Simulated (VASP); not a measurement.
# Band-edge properties of SbAs, part 3 of 3

Aim: the gap of SbAs, the masses at its band edges and their response to strain. The cell is generated by rule, not measured, and may not be a known phase.

VASP 6.6.1, plane waves and PAW; the level of theory is named at each step.

Still holding for the runs below: The k-mesh is coarse for a metal.

So far. Step 3 (Bands on a dense mesh): At -4.5 GPa the cell is away from the equilibrium volume of this level: left free, it would shrink.

The structure was built from a prototype and need not be the compound's stable phase.

### Step 6. Bands with HSE06

This step: HSE06; plane waves and PAW (As, Sb); invented cell (VASP 6.6.1).

A quarter of screened exact exchange corrects much of the semilocal gap error; its cost forces a coarser mesh.

Contents of INCAR:

```
SYSTEM = SbAs
PREC = Accurate
ENCUT = 400
EDIFF = 1E-06
NELM = 100
ISMEAR = 0
SIGMA = 0.02
LREAL = .FALSE.
ALGO = Normal
LHFCALC = .TRUE.
AEXX = 0.25
GGA = PE
HFSCREEN = 0.2
LASPH = .TRUE.
NBANDS = 11
PRECFOCK = Fast
LORBIT = 11
LWAVE = .FALSE.
LCHARG = .FALSE.
KPAR = 4
ISIF = 2
```

Contents of POSCAR:

```
SbAs
1.0
    3.5766800000      0.0000000000      0.0000000000
    0.0000000000      3.5766800000      0.0000000000
    0.0000000000      0.0000000000      3.5766800000
As Sb
1 1
Direct
    0.0000000000      0.0000000000      0.0000000000
    0.5000000000      0.5000000000      0.5000000000
```

Contents of KPOINTS:

```
Automatic mesh
0
Gamma
4 4 4
0 0 0
```

Contents of KPOINTS_OPT:

```
Line mode
8
Line-mode
Reciprocal
  0.00000000   0.00000000   0.00000000 GAMMA
  0.00000000   0.50000000   0.00000000 X

  0.00000000   0.50000000   0.00000000 X
  0.50000000   0.50000000   0.00000000 M

  0.50000000   0.50000000   0.00000000 M
  0.00000000   0.00000000   0.00000000 GAMMA

  0.00000000   0.00000000   0.00000000 GAMMA
  0.50000000   0.50000000   0.50000000 R

  0.50000000   0.50000000   0.50000000 R
  0.00000000   0.50000000   0.00000000 X

  0.50000000   0.50000000   0.00000000 M
  0.50000000   0.50000000   0.50000000 R
```

PAW data sets: As and Sb (LDA family, release 64).

The WAVECAR or CHGCAR of an earlier step is read.

Launch:

```sh
> mpirun -np 4 vasp_std
```

Output:

```text
[banner, memory and clock lines left out]
running    4 mpi-ranks, on    1 nodes
 distrk:  each k-point on    1 cores,    4 groups
 distr:  one band on    1 cores,    1 groups

 POSCAR found type information on POSCAR AsSb
 POSCAR found :  2 types and       2 ions
 [... a notice as in an earlier step ...]

 LDA part: xc-table for (Slater+PW92), standard interpolation
 found WAVECAR, reading the header
 POSCAR, INCAR and KPOINTS ok, starting setup
 FFT: planning ... GRIDC
 FFT: planning ... GRID_SOFT
 FFT: planning ... GRID
 reading WAVECAR
 the WAVECAR file was read successfully
 initial charge from wavefunction
 entering main loop
       N       E                     dE             d eps       ncg     rms          rms(c)
DAV:   1    -0.990142111519E+01   -0.99014E+01   -0.17316E+00   220   0.835E+00    0.145E+01
DAV:   2    -0.990401105474E+01   -0.25899E-02   -0.10005E-02   226   0.889E-01    0.923E+00
DAV:   3    -0.990169091381E+01    0.23201E-02   -0.20014E-03   226   0.239E-01    0.556E+00
DAV:   4    -0.990105892471E+01    0.63199E-03   -0.71080E-04   229   0.140E-01    0.332E+00
DAV:   5    -0.990087877034E+01    0.18015E-03   -0.18991E-04   226   0.744E-02    0.197E+00
DAV:   6    -0.990083216176E+01    0.46609E-04   -0.60664E-05   238   0.409E-02    0.117E+00
DAV:   7    -0.990082389197E+01    0.82698E-05   -0.17542E-05   232   0.224E-02    0.694E-01
DAV:   8    -0.990082443141E+01   -0.53944E-06   -0.47802E-06   241   0.121E-02
   1 F= -.99008244E+01 E0= -.99008244E+01  d E =-.215599E-19
 Start KPOINTS_OPT (optional k-point list driver)
k-point batch [1-10\48]
       N       E                     dE             ncg
DAV:   1     0.536241185415E+03   -0.88599E+03      220
DAV:   2     0.242615783496E+03   -0.29363E+03      283
DAV:   3     0.218610170978E+03   -0.24006E+02      241
DAV:   4     0.218263005955E+03   -0.34717E+00      253
DAV:   5     0.218260662373E+03   -0.23436E-02      256
DAV:   6     0.218260638643E+03   -0.23729E-04      262
DAV:   7     0.218260638188E+03   -0.45555E-06      199
[...]
k-point batch [41-48\48]
       N       E                     dE             ncg
DAV:   1     0.866972315135E+03   -0.23598E+04      176
DAV:   2     0.676965995885E+03   -0.19001E+03      222
DAV:   3     0.662842825496E+03   -0.14123E+02      219
DAV:   4     0.662004701011E+03   -0.83812E+00      206
DAV:   5     0.661995962096E+03   -0.87389E-02      212
DAV:   6     0.661995885517E+03   -0.76578E-04      203
DAV:   7     0.661995884402E+03   -0.11156E-05      146
DAV:   8     0.661995884364E+03   -0.37683E-07      158
```

Wall time 43 s (4 MPI ranks of Intel Xeon Platinum 8488C (Sapphire Rapids), shared host); peak memory 0.92 GiB; 2.6 min of CPU time.

From OUTCAR (step 6):

```text
   k-points           NKPTS =     10   k-points in BZ     NKDIM =     64   number of bands    NBANDS=     11

   NELECT =      10.0000    total number of electrons

  exchange ACFDT corr.  =         0.00000000  see jH, gK, PRB 81, 115126

 E-fermi :   7.4443

 k-point     1 :       0.0000    0.0000    0.0000
  band No.  band energies     occupation
      1      -7.8047      2.00000
      2       0.9736      2.00000
      3       5.2432      2.00000
      4       5.2432      2.00000
      5       5.2432      2.00000
      6      11.4504      0.00000
      7      11.4504      0.00000
      8      14.2046      0.00000
      9      14.2046      0.00000
     10      14.2046      0.00000
    ...

  Total       -0.6458133     -0.6458133     -0.6458133     -0.0000000     -0.0000000      0.0000000
  in kB      -22.6139959    -22.6139959    -22.6139959     -0.0000000     -0.0000000      0.0000000
  external PRESSURE =     -22.6139959 kB  Pullay stress =       0.0000000 kB

 POSITION                                       TOTAL-FORCE (eV/Angst)
 -----------------------------------------------------------------------------------
      0.00000      0.00000      0.00000         0.000000      0.000000      0.000000
      1.78834      1.78834      1.78834         0.000000      0.000000      0.000000
 -----------------------------------------------------------------------------------
    total drift:                               -0.000010     -0.000008     -0.000010

  FREE ENERGIE OF THE ION-ELECTRON SYSTEM (eV)
  ---------------------------------------------------
  free  energy   TOTEN  =        -9.9008244314 eV

  energy  without entropy=       -9.9008244314  energy(sigma->0) =       -9.90082443

[... 7 parts as in an earlier step ...]

[... 9 further parts left out ...]
```

The k-mesh is coarse for exact exchange; levels may shift by about 0.1 eV on a finer one.

Numbers from this step:

| Item | Value |
| --- | --- |
| electronic steps | 8 |
| free energy (TOTEN) | -9.901 eV |
| Fermi energy | 7.444 eV |
| pressure | -2.261 GPa |

The electronic bands at the labelled points (eV, zero at the Fermi level; # counts the bands kept):

| point | #1 | #2 | #3 | #4 | #5 | #6 | #7 | #8 |
| --- | --- | --- | --- | --- | --- | --- | --- | --- |
| Γ | -6.47 | -2.20 | -2.20 | -2.20 | 4.01 | 4.01 | 6.76 | 6.76 |
| 0.43 of the way | -8.18 | -2.04 | -1.57 | -1.57 | 4.36 | 4.52 | 5.12 | 5.12 |
| X | -11.50 | -0.25 | 0.52 | 0.52 | 0.72 | 1.86 | 1.86 | 6.66 |
| 0.57 of the way | -10.53 | -4.72 | -4.13 | 1.02 | 2.68 | 3.47 | 4.03 | 8.78 |
| M | -9.34 | -6.50 | -6.50 | 1.42 | 3.46 | 4.87 | 4.87 | 7.24 |
| 0.43 of the way | -9.24 | -5.33 | -1.35 | -0.15 | 1.70 | 3.77 | 5.49 | 8.36 |
| Γ | -6.47 | -2.20 | -2.20 | -2.20 | 4.01 | 4.01 | 6.76 | 6.76 |
| 0.57 of the way | -9.03 | -4.19 | -4.19 | -2.03 | 1.43 | 1.43 | 4.44 | 9.52 |
| R | -7.76 | -3.18 | -3.18 | -3.18 | -2.83 | -2.83 | -2.83 | 15.19 |
| 0.43 of the way | -9.61 | -4.51 | -3.88 | -2.17 | -1.62 | 2.43 | 2.95 | 10.35 |
| X | -11.50 | -0.25 | 0.52 | 0.52 | 0.72 | 1.86 | 1.86 | 6.66 |
| jump to M | -9.34 | -6.50 | -6.50 | 1.42 | 3.46 | 4.87 | 4.87 | 7.24 |
| 0.43 of the way | -8.88 | -5.85 | -5.85 | -0.85 | 0.38 | 1.74 | 1.74 | 10.48 |
| R | -7.76 | -3.18 | -3.18 | -3.18 | -2.83 | -2.83 | -2.83 | 15.19 |

Of the projections kept (As, Sb), the largest for each band there; the rest of the weight can lie on other orbitals:

| point | #1 | #2 | #3 | #4 | #5 | #6 | #7 | #8 |
| --- | --- | --- | --- | --- | --- | --- | --- | --- |
| Γ | Sb 0.52 | As 0.57 | As 0.57 | As 0.57 | Sb 0.65 | Sb 0.65 | Sb 0.56 | Sb 0.56 |
| X | Sb 0.90 | Sb 0.61 | As 0.94 | As 0.94 | As 0.58 | Sb 0.94 | Sb 0.94 | As 1.00 |
| M | Sb 0.99 | Sb 0.52 | Sb 0.52 | As 1.00 | Sb 1.00 | As 0.51 | As 0.51 | As 0.60 |
| Γ | Sb 0.52 | As 0.57 | As 0.57 | As 0.57 | Sb 0.65 | Sb 0.65 | Sb 0.56 | Sb 0.56 |
| R | Sb 1.00 | As 0.93 | As 0.93 | As 0.93 | Sb 0.94 | Sb 0.94 | Sb 0.94 | Sb 0.74 |
| X | Sb 0.90 | Sb 0.61 | As 0.94 | As 0.94 | As 0.58 | Sb 0.94 | Sb 0.94 | As 1.00 |

The electronic bands as a text plot (rows in eV, shown from -8.0 to 4.9 only):

```
    4.6 | * **       ****    ** ** **    **         ***
    4.1 |*****      **   *      ***                 **    *
    3.6 |          ** ***   *  *       **             *
    3.0 |    **   ** *   ***         ****          *   ** **
    2.5 |      * * **                      *       *
    2.0 |     * ***         *                          *** **
    1.4 |      * *   *****               **            **
    0.9 |       * ***     ** **      **          **      **
    0.3 |      ***           **        **        **   **** ***
   -0.2 |       **          *              *             *
   -0.7 |     **             ***            **      *****   ***
   -1.3 |    **  **         *      **           *   ** **
   -1.8 |  ***                 ***       ** **     *  *      ***
   -2.3 |***      *             *****            ***          **
   -2.9 |          *                          ***** ***        **
   -3.4 |          *      **   *     **    *  **                *
   -4.0 |           *                  *******  *  ***         *
   -4.5 |           *        **                  ***          *
   -5.0 |            *
   -5.6 |            *   *  *                                *
   -6.1 |             *  ***                               **
   -6.7 |**            **       ***                       *
   -7.2 |  *                       **
   -7.7 |                      *     **       **               **
         Γ      X      M          Γ            R        X|M     R
```

### Step 7. Outcome

```json
{
 "gap, LDA": "none",
 "gap with spin-orbit coupling": "none",
 "gap, HSE06 without spin-orbit coupling": "none"
}
```

**Reading.** At this level the bands overlap or touch. Masses were not obtained, since there is no gap at this level. The strain response was not obtained, since there is no gap at this level.

[Lines on the potential files, build, host, timing and source positions are cut from VASP's logs without a mark.]

[Logs are printed without paths, hosts, clocks, repeated set-up lines and the standing remarks that a program may print on its own settings, such as how far it seeks lower states.]

[Hosts, paths, dates, database ids (printed as entryN), source tags and the programs' standing remarks are cut or masked in the printed files.]

[In band tables of VASP the shares of atoms and orbitals are scaled to a sum of 1 inside the atoms' spheres.]
